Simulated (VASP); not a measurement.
# CdH2: band edges, masses and strain

Aim: the gap of CdH2, the masses at its band edges and their response to strain. The cell is generated by rule, not measured, and may not be a known phase.

Main program and level: VASP 6.6.1; PBE; plane waves and PAW (Cd, H), in the first sound run; inputs show where later runs differ.

The structure was built from a prototype and need not be the compound's stable phase.

## Step 1: Set-up

It takes space group P-3m1 (No. 164, trigonal). The conventional cell has a = 3.323 Å, b = 3.323 Å, c = 5.614 Å, α = 90.00°, β = 90.00°, γ = 120.00°. Nearest to Cd lie 6 H at 2.35 Å. Nearest to H lie 3 Cd at 2.35 Å. Farther neighbours are not listed.

Structure file:

```
Cd H
1.0
     3.32340    0.00000    0.00000
    -1.66170    2.87815    0.00000
     0.00000    0.00000    5.61355
Cd H
1 2
Direct
  0.00000 0.00000 0.00000
  0.33333 0.66667 0.24170
  0.66667 0.33333 0.75830
```

## Step 2: Relaxation of the atoms

The cell is kept as given; the atoms are relaxed first, so that no residual force shifts the band edges.

File INCAR:

```
SYSTEM = CdH2
PREC = Accurate
ENCUT = 400
EDIFF = 1E-06
NELM = 100
ISMEAR = 0
SIGMA = 0.02
LREAL = .FALSE.
ALGO = Normal
GGA = PE
NBANDS = 13
LORBIT = 11
LWAVE = .FALSE.
LCHARG = .FALSE.
KPAR = 4
IBRION = 2
NSW = 40
ISIF = 2
EDIFFG = -0.005
```

File POSCAR:

```
CdH2
1.0
    3.3234005750      0.0000000000      0.0000000000
   -1.6617002870      2.8781493250      0.0000000000
    0.0000000000      0.0000000000      5.6135500000
Cd H
1 2
Direct
    0.0000000000      0.0000000000      0.0000000000
    0.3333333330      0.6666666670      0.2416960000
    0.6666666670      0.3333333330      0.7583040000
```

File KPOINTS:

```
Automatic mesh
0
Gamma
10 10 6
0 0 0
```

PAW data sets: Cd and H (PBE family, release 64).

The run is started by

```
> mpirun -np 4 vasp_std
```

The program printed:

```text
[banner, memory and clock lines left out]
running    4 mpi-ranks, on    1 nodes
 distrk:  each k-point on    1 cores,    4 groups
 distr:  one band on    1 cores,    1 groups

 POSCAR found type information on POSCAR CdH
 POSCAR found :  2 types and       3 ions
 LDA part: xc-table for (Slater+PW92), standard interpolation
 POSCAR, INCAR and KPOINTS ok, starting setup
 FFT: planning ... GRIDC
 FFT: planning ... GRID_SOFT
 FFT: planning ... GRID
 WAVECAR not read
 entering main loop
       N       E                     dE             d eps       ncg     rms          rms(c)
DAV:   1     0.621305179602E+02    0.62131E+02   -0.59411E+03  1936   0.761E+02
DAV:   2    -0.455640747789E+01   -0.66687E+02   -0.62921E+02  2222   0.214E+02
DAV:   3    -0.640973342410E+01   -0.18533E+01   -0.18516E+01  2142   0.391E+01
DAV:   4    -0.641389100772E+01   -0.41576E-02   -0.41575E-02  2127   0.194E+00
DAV:   5    -0.641391490054E+01   -0.23893E-04   -0.23893E-04  2167   0.128E-01    0.494E+00
DAV:   6    -0.583064669547E+01    0.58327E+00   -0.10991E+00  2120   0.972E+00    0.401E+00
DAV:   7    -0.576595928230E+01    0.64687E-01   -0.28373E-01  2082   0.293E+00    0.170E+00
DAV:   8    -0.576760978219E+01   -0.16505E-02   -0.24270E-02  1972   0.169E+00    0.281E-01
DAV:   9    -0.576812689726E+01   -0.51712E-03   -0.12846E-03  2122   0.332E-01    0.842E-02
DAV:  10    -0.576822891542E+01   -0.10202E-03   -0.18086E-04  2067   0.113E-01    0.288E-02
DAV:  11    -0.576823836135E+01   -0.94459E-05   -0.15682E-05  2007   0.289E-02    0.951E-03
DAV:  12    -0.576823836254E+01   -0.11873E-08   -0.62510E-07  1429   0.702E-03
   1 F= -.57682384E+01 E0= -.57682384E+01  d E =-.576824E+01
 curvature:   0.00 expect dE= 0.000E+00 dE for cont linesearch  0.000E+00
 trial: gam= 0.00000 g(F)=  0.106E+00 g(S)=  0.000E+00 ort = 0.000E+00 (trialstep = 0.100E+01)
 search vector abs. value=  0.106E+00
 bond charge predicted
       N       E                     dE             d eps       ncg     rms          rms(c)
DAV:   1    -0.586946932671E+01   -0.10123E+00   -0.13853E+00  1882   0.635E+00    0.255E-01
DAV:   2    -0.586944034748E+01    0.28979E-04   -0.55423E-03  1992   0.439E-01    0.175E-01
DAV:   3    -0.586919706061E+01    0.24329E-03   -0.55194E-04  2132   0.132E-01    0.160E-02
DAV:   4    -0.586919899808E+01   -0.19375E-05   -0.42353E-05  1947   0.492E-02    0.973E-03
DAV:   5    -0.586920008697E+01   -0.10889E-05   -0.37440E-06  2102   0.101E-02    0.356E-03
DAV:   6    -0.586920062317E+01   -0.53620E-06   -0.49225E-07  1510   0.604E-03
   2 F= -.58692006E+01 E0= -.58692006E+01  d E =-.100962E+00
[...]
3 F= -.61034917E+01 E0= -.61034917E+01  d E =-.335253E+00
[...]
4 F= -.61982700E+01 E0= -.61982700E+01  d E =-.430032E+00
[...]
5 F= -.62268799E+01 E0= -.62268799E+01  d E =-.458642E+00
[...]
6 F= -.62269239E+01 E0= -.62269239E+01  d E =-.458686E+00
[...]
7 F= -.62269413E+01 E0= -.62269413E+01  d E =-.174534E-04
 trial-energy change:   -0.000017  1 .order   -0.000017   -0.000021   -0.000014
 step:   7.2516(harm=  7.2516)  dis= 0.00331  next Energy=    -6.226955 (dE=-0.313E-04)
 bond charge predicted
       N       E                     dE             d eps       ncg     rms          rms(c)
DAV:   1    -0.622695464006E+01   -0.13113E-04   -0.27326E-03  1927   0.308E-01    0.145E-02
DAV:   2    -0.622695414616E+01    0.49390E-06   -0.12465E-05  2002   0.231E-02    0.105E-02
DAV:   3    -0.622695317322E+01    0.97294E-06   -0.15520E-06  2072   0.745E-03
   8 F= -.62269532E+01 E0= -.62269532E+01  d E =-.292799E-04
 curvature:  -3.63 expect dE=-0.263E-07 dE for cont linesearch -0.263E-07
 trial: gam= 0.00000 g(F)=  0.725E-08 g(S)=  0.000E+00 ort =-0.250E-06 (trialstep = 0.339E+01)
 search vector abs. value=  0.735E-08
 reached required accuracy - stopping structural energy minimisation
```

Elapsed: 34 s, on 4 MPI ranks of AMD EPYC 7R43, shared host; peak memory 0.58 GiB; 2.2 min of CPU time.

The logs omit lines about the potential files and the build; timing stands in the text.

OUTCAR, selected parts (step 2):

```text
ion  position               nearest neighbor table
   1  0.000  0.000  0.000-
   2  0.333  0.667  0.242-
   3  0.667  0.333  0.758-

  LATTYP: Found a hexagonal cell.
 ALAT       =     3.3234005750
 C/A-ratio  =     1.6890982213

 Subroutine GETGRP returns: Found 12 space group operations
 (whereof 12 operations were pure point group operations)

The static configuration has the point symmetry D_3d.

 Found     72 irreducible k-points:

   k-points           NKPTS =     72   k-points in BZ     NKDIM =     72   number of bands    NBANDS=     13

   dimension x,y,z NGX =    24 NGY =   24 NGZ =   40
   dimension x,y,z NGXF=    48 NGYF=   48 NGZF=   80

   ENCUT  =  400.0 eV  29.40 Ry    5.42 a.u.   5.42  5.42  9.15*2*pi/ulx,y,z

   NELECT =      14.0000    total number of electrons

 k-points in reciprocal lattice and weights: Automatic mesh
   0.00000000  0.00000000  0.00000000       0.002
   0.10000000  0.00000000  0.00000000       0.010
   0.20000000  0.00000000  0.00000000       0.010
   0.30000000  0.00000000  0.00000000       0.010
   0.40000000  0.00000000  0.00000000       0.010
   0.50000000 -0.00000000  0.00000000       0.005
   0.10000000  0.10000000  0.00000000       0.010
   0.20000000  0.10000000  0.00000000       0.020
   0.30000000  0.10000000  0.00000000       0.020
[...]
0.40000000  0.20000000  0.50000000       0.010
   0.30000000  0.30000000  0.50000000       0.010

 average (electrostatic) potential at core
       1 -42.8768       2 -37.0604       3 -37.0604

 E-fermi :  -2.1601

 k-point     1 :       0.0000    0.0000    0.0000
  band No.  band energies     occupation
    ...
      3      -9.6494      2.00000
      4      -9.3168      2.00000
      5      -9.3168      2.00000
      6      -8.4444      2.00000
      7      -4.0935      2.00000
      8       2.6938      0.00000
      9       6.6277      0.00000
     10       7.7822      0.00000
     11      10.9946      0.00000
     12      10.9947      0.00000
    ...

 k-point     2 :       0.1000    0.0000    0.0000
  band No.  band energies     occupation
    ...
      3      -9.6005      2.00000
      4      -9.3780      2.00000
      5      -9.3244      2.00000
      6      -8.3441      2.00000
      7      -3.8622      2.00000
      8       2.8555      0.00000
      9       6.2083      0.00000
     10       6.8995      0.00000
     11       9.9832      0.00000
     12      10.2533      0.00000
    ...

 k-point     3 :       0.2000    0.0000    0.0000
  band No.  band energies     occupation
    ...
      3      -9.4995      2.00000
      4      -9.4712      2.00000
      5      -9.3424      2.00000
      6      -7.9818      2.00000
      7      -3.2595      2.00000
      8       3.3411      0.00000
      9       4.2657      0.00000
     10       5.8865      0.00000
     11       8.5335      0.00000
     12       9.5543      0.00000
    ...

  Total       -1.5534135     -1.5534135     -0.2356672     -0.0000000      0.0000000     -0.0000000
  in kB      -46.3515273    -46.3515273     -7.0319569     -0.0000000      0.0000000     -0.0000000
  external PRESSURE =     -33.2450038 kB  Pullay stress =       0.0000000 kB

  energy-cutoff  :      400.00
  volume of cell :       53.69
      direct lattice vectors                 reciprocal lattice vectors
     3.323400575  0.000000000  0.000000000     0.300896620  0.173722745  0.000000000
    -1.661700287  2.878149325  0.000000000     0.000000000  0.347445489  0.000000000
     0.000000000  0.000000000  5.613550000     0.000000000  0.000000000  0.178140392

 POSITION                                       TOTAL-FORCE (eV/Angst)
 -----------------------------------------------------------------------------------
      3.32340      0.00000      0.00000         0.000000      0.000000      0.000000
     -0.00000      1.91877      0.94834         0.000000      0.000000     -0.000274
      1.66170      0.95938      4.66521        -0.000000      0.000000      0.000274
 -----------------------------------------------------------------------------------
    total drift:                                0.000000      0.000000     -0.000000

  FREE ENERGIE OF THE ION-ELECTRON SYSTEM (eV)
  ---------------------------------------------------
  free  energy   TOTEN  =        -6.2269531732 eV

  energy  without entropy=       -6.2269531732  energy(sigma->0) =       -6.22695317

 reached required accuracy - stopping structural energy minimisation

 total charge
# of ion       s       p       d       tot
------------------------------------------
    1        0.395   0.271   9.551  10.217
    2        0.491   0.005   0.000   0.496
    3        0.491   0.005   0.000   0.496
--------------------------------------------------
tot          1.376   0.282   9.551  11.209

[... 3 further parts left out ...]
```

The gap is read on the k-mesh alone, so it is an upper bound where the band edges lie off the mesh. The run keeps the 12 symmetry operations of its start, so it cannot find a distortion of lower symmetry.

Relaxation path:

```
step  energy less that of the first step (eV)  largest force (eV/Å)
   1                                   0.0000                1.0483
   2                                  -0.1010                0.9464
   3                                  -0.3353                0.5850
   4                                  -0.4300                0.2965
   5                                  -0.4586                0.0146
   6                                  -0.4587                0.0095
   7                                  -0.4587                0.0063
   8                                  -0.4587                0.0003
```

The atoms that moved most (Å):

```
atom     dx     dy      dz  length
  H3  0.000  0.000   0.408   0.408
  H2  0.000  0.000  -0.408   0.408
```

The relaxed structure:

```xyz
3
Lattice="3.3234 0.0000 0.0000 -1.6617 2.8781 0.0000 0.0000 0.0000 5.6136" Properties=species:S:1:pos:R:3 pbc="T T T"
Cd    0.0000    0.0000    0.0000
H     0.0000    1.9188    0.9483
H     1.6617    0.9594    4.6652
```

Numbers from this step:

```yaml
scf_cycles: 50
electrons: 14
bands: 13
irreducible_k_points: 72
symmetry_operations: 12
free_energy_toten: -6.227 eV
fermi_energy: -2.160 eV
pressure: -3.325 GPa
metallic: no
valence_top_at_k: 0.2, 0.2, 0
conduction_bottom_at_k: 0.3, 0.3, 0
least_direct_gap_at_k: 0.3, 0.3, 0
gap_on_the_k_mesh: 1.675 eV
least_direct_gap_on_the_k_mesh: 2.216 eV
```

The relaxation ends 153 meV an atom lower, with a largest force of 2.7e-4 eV/Å.

## Step 3: Bands on a dense mesh

A dense even mesh and a path are solved together, since either alone can miss a band edge.

INCAR, as its differences from that of step 2:

```diff
@@ -10,3 +10,3 @@
 GGA = PE
-NBANDS = 13
+NBANDS = 20
 LORBIT = 11
@@ -15,5 +15,2 @@
 KPAR = 4
-IBRION = 2
-NSW = 40
 ISIF = 2
-EDIFFG = -0.005
```

File POSCAR:

```
CdH2
1.0
    3.3234005750      0.0000000000      0.0000000000
   -1.6617002870      2.8781493250      0.0000000000
    0.0000000000      0.0000000000      5.6135500000
Cd H
1 2
Direct
    0.0000000000      0.0000000000      0.0000000000
    0.3333333330      0.6666666670      0.1689367842
    0.6666666670      0.3333333330      0.8310632158
```

File KPOINTS:

```
Automatic mesh
0
Gamma
14 14 8
0 0 0
```

File KPOINTS_OPT:

```
Line mode
24
Line-mode
Reciprocal
  0.00000000   0.00000000   0.00000000 GAMMA
  0.50000000   0.00000000   0.00000000 M

  0.50000000   0.00000000   0.00000000 M
  0.33333333   0.33333333   0.00000000 K

  0.33333333   0.33333333   0.00000000 K
  0.00000000   0.00000000   0.00000000 GAMMA

  0.00000000   0.00000000   0.00000000 GAMMA
  0.00000000   0.00000000   0.50000000 A

  0.00000000   0.00000000   0.50000000 A
  0.50000000   0.00000000   0.50000000 L

  0.50000000   0.00000000   0.50000000 L
  0.33333333   0.33333333   0.50000000 H

  0.33333333   0.33333333   0.50000000 H
  0.00000000   0.00000000   0.50000000 A

  0.50000000   0.00000000   0.50000000 L
  0.50000000   0.00000000   0.00000000 M

  0.33333333   0.33333333   0.00000000 K
  0.33333333   0.33333333   0.50000000 H
```

The run is started by

```
> mpirun -np 4 vasp_std
```

The program printed:

```text
[... set-up lines as in an earlier step ...]
 entering main loop
       N       E                     dE             d eps       ncg     rms          rms(c)
DAV:   1     0.687930835241E+02    0.68793E+02   -0.57113E+03  7104   0.494E+02
DAV:   2    -0.474932286443E+01   -0.73542E+02   -0.68517E+02  7688   0.159E+02
DAV:   3    -0.686095166313E+01   -0.21116E+01   -0.21053E+01  8056   0.290E+01
DAV:   4    -0.686687062156E+01   -0.59190E-02   -0.59187E-02  7552   0.153E+00
DAV:   5    -0.686690859380E+01   -0.37972E-04   -0.37972E-04  7788   0.107E-01    0.685E+00
DAV:   6    -0.632465705183E+01    0.54225E+00   -0.48863E-01  7984   0.697E+00    0.518E+00
DAV:   7    -0.622304691589E+01    0.10161E+00   -0.29376E-01  7448   0.256E+00    0.162E+00
DAV:   8    -0.622617036464E+01   -0.31234E-02   -0.37920E-02  7416   0.155E+00    0.247E-01
DAV:   9    -0.622684342167E+01   -0.67306E-03   -0.80856E-04  7604   0.258E-01    0.125E-01
DAV:  10    -0.622710845799E+01   -0.26504E-03   -0.24364E-04  7412   0.106E-01    0.212E-02
DAV:  11    -0.622712318815E+01   -0.14730E-04   -0.15496E-05  7620   0.213E-02    0.991E-03
DAV:  12    -0.622712337790E+01   -0.18975E-06   -0.10045E-06  7572   0.743E-03
   1 F= -.62271234E+01 E0= -.62271234E+01  d E =-.572215E-20
 Start KPOINTS_OPT (optional k-point list driver)
k-point batch [1-168\216]
       N       E                     dE             ncg
DAV:   1    -0.633393049661E+04   -0.56732E+05     7048
DAV:   2    -0.190912984253E+05   -0.12757E+05     7780
DAV:   3    -0.194563324776E+05   -0.36503E+03     8180
DAV:   4    -0.194574099875E+05   -0.10775E+01     7672
DAV:   5    -0.194574178910E+05   -0.79035E-02     7880
DAV:   6    -0.194574179881E+05   -0.97042E-04     7888
DAV:   7    -0.194574179892E+05   -0.11834E-05     6216
DAV:   8    -0.194574179894E+05   -0.12168E-06     4956
k-point batch [169-216\216]
       N       E                     dE             ncg
DAV:   1     0.317997599657E+05   -0.24889E+05     2032
DAV:   2     0.284075477411E+05   -0.33922E+04     2196
DAV:   3     0.283065739022E+05   -0.10097E+03     2316
DAV:   4     0.283062821334E+05   -0.29177E+00     2120
DAV:   5     0.283062800507E+05   -0.20827E-02     2204
DAV:   6     0.283062800254E+05   -0.25378E-04     2140
DAV:   7     0.283062800250E+05   -0.31522E-06     1608
```

It took 43 s on 4 MPI ranks; peak memory 1.1 GiB; 2.8 min of CPU time.

Parts of OUTCAR (step 3):

```text
The static configuration has the point symmetry D_3d.

 Found    168 irreducible k-points:

   k-points           NKPTS =    168   k-points in BZ     NKDIM =    168   number of bands    NBANDS=     20

   NELECT =      14.0000    total number of electrons

 E-fermi :  -2.0675

 k-point     1 :       0.0000    0.0000    0.0000
  band No.  band energies     occupation
    ...
      3      -9.6497      2.00000
      4      -9.3171      2.00000
      5      -9.3171      2.00000
      6      -8.4447      2.00000
      7      -4.0940      2.00000
      8       2.6931      0.00000
      9       6.6273      0.00000
     10       7.7815      0.00000
     11      10.9944      0.00000
     12      10.9944      0.00000
    ...

 k-point     2 :       0.0714   -0.0000    0.0000
  band No.  band energies     occupation
    ...
      3      -9.6246      2.00000
      4      -9.3501      2.00000
      5      -9.3210      2.00000
      6      -8.3950      2.00000
      7      -3.9743      2.00000
      8       2.7756      0.00000
      9       6.4390      0.00000
     10       7.2806      0.00000
     11      10.3908      0.00000
     12      10.5079      0.00000
    ...

  Total       -1.5521448     -1.5521448     -0.2338364     -0.0000000      0.0000000      0.0000000
  in kB      -46.3136711    -46.3136711     -6.9773282     -0.0000000      0.0000000      0.0000000
  external PRESSURE =     -33.2015568 kB  Pullay stress =       0.0000000 kB

 POSITION                                       TOTAL-FORCE (eV/Angst)
 -----------------------------------------------------------------------------------
      0.00000      0.00000      0.00000        -0.000000      0.000000      0.000000
     -0.00000      1.91877      0.94834         0.000000      0.000000     -0.000613
      1.66170      0.95938      4.66521        -0.000000     -0.000000      0.000613
 -----------------------------------------------------------------------------------
    total drift:                                0.000000      0.000000     -0.000000

  FREE ENERGIE OF THE ION-ELECTRON SYSTEM (eV)
  ---------------------------------------------------
  free  energy   TOTEN  =        -6.2271233779 eV

  energy  without entropy=       -6.2271233779  energy(sigma->0) =       -6.22712338

 total charge
# of ion       s       p       d       tot
------------------------------------------
    1        0.395   0.271   9.551  10.218
    2        0.491   0.005   0.000   0.496
    3        0.491   0.005   0.000   0.496
--------------------------------------------------
tot          1.376   0.282   9.551  11.209

[... 5 parts as in an earlier step ...]

[... 7 further parts left out ...]
```

Numbers from this step:

```
SCF cycles                        : 12
bands                             : 20
irreducible k-points              : 168
Fermi energy                      : -2.067 eV
pressure                          : -3.320 GPa
least gap on mesh and path        : 1.323 eV
least direct gap on mesh and path : 2.214 eV
valence top at k                  : 0.2319, 0.2319, 0
conduction bottom at k            : 0.3333, 0.3333, 0
least direct gap at k             : 0.2899, 0.2899, 0
```

The electronic bands at the labelled points (eV, zero at the valence-band top; v1 is the highest filled band, c1 the lowest empty one):

```
          point     v4     v3     v2     v1    c1    c2     c3     c4
              Γ  -7.16  -7.16  -6.28  -1.93  4.85  8.79   9.94  13.16
0.48 of the way  -7.25  -7.18  -5.58  -0.81  5.53  5.78   7.66  10.19
              M  -7.14  -6.93  -3.18  -1.03  3.41  4.85   8.47   8.69
0.48 of the way  -7.15  -7.11  -2.62  -0.89  2.68  5.31   6.91   8.92
              K  -7.34  -7.18  -1.21  -1.21  1.32  6.70   6.70   6.80
0.48 of the way  -7.25  -7.12  -5.00  -0.36  4.83  5.83   6.34   9.44
              Γ  -7.16  -7.16  -6.28  -1.93  4.85  8.79   9.94  13.16
0.48 of the way  -7.16  -7.16  -6.24  -2.14  5.44  8.74  10.09  13.21
              A  -7.16  -7.16  -6.18  -2.37  6.26  8.61  10.90  11.31
0.52 of the way  -7.23  -7.17  -5.32  -1.03  4.78  6.65   9.14  10.05
              L  -7.14  -6.93  -3.13  -0.95  3.11  4.07   8.57   9.51
0.48 of the way  -7.15  -7.11  -2.57  -0.83  2.62  4.51   6.37   8.75
              H  -7.35  -7.18  -1.17  -1.17  1.46  5.82   6.03   6.03
0.48 of the way  -7.25  -7.11  -4.91  -0.69  4.91  5.14   8.65   9.81
              A  -7.16  -7.16  -6.18  -2.37  6.26  8.61  10.90  11.31
      jump to L  -7.14  -6.93  -3.13  -0.95  3.11  4.07   8.57   9.51
0.48 of the way  -7.14  -6.93  -3.16  -0.99  3.24  4.40   8.52   9.07
              M  -7.14  -6.93  -3.18  -1.03  3.41  4.85   8.47   8.69
      jump to K  -7.34  -7.18  -1.21  -1.21  1.32  6.70   6.70   6.80
0.52 of the way  -7.34  -7.18  -1.19  -1.19  1.39  6.22   6.30   6.30
              H  -7.35  -7.18  -1.17  -1.17  1.46  5.82   6.03   6.03
```

Of the projections kept (Cd, H), the largest for each band there; the rest of the weight can lie on other orbitals:

```
point       v4       v3       v2       v1       c1       c2       c3       c4
    Γ  Cd 1.00  Cd 1.00  Cd 0.83   H 0.74  Cd 0.92   H 0.73   H 0.68  Cd 0.96
    M  Cd 1.00  Cd 1.00   H 0.64  Cd 0.72  Cd 0.57  Cd 0.81  Cd 0.93  Cd 0.79
    K  Cd 1.00  Cd 1.00   H 0.53   H 0.53  Cd 0.98  Cd 0.62  Cd 0.62  Cd 0.96
    Γ  Cd 1.00  Cd 1.00  Cd 0.83   H 0.74  Cd 0.92   H 0.73   H 0.68  Cd 0.96
    A  Cd 1.00  Cd 1.00  Cd 0.82   H 0.73   H 1.00  Cd 0.53  Cd 0.74   H 0.63
    L  Cd 1.00  Cd 1.00   H 0.64  Cd 0.71  Cd 0.62  Cd 0.84  Cd 0.93  Cd 0.64
```

At this level the gap is 1.32 eV. At -3.3 GPa the cell is away from the equilibrium volume of this level: left free, it would shrink.

(Continued in part 2 of 11.)

[Lines on the potential files, build, host, timing and source positions are cut from VASP's logs without a mark.]

[Logs are printed without paths, hosts, clocks, repeated set-up lines and the standing remarks that a program may print on its own settings, such as how far it seeks lower states.]

[Hosts, paths, dates, database ids (printed as entryN), source tags and the programs' standing remarks are cut or masked in the printed files.]

[In band tables of VASP the shares of atoms and orbitals are scaled to a sum of 1 inside the atoms' spheres.]
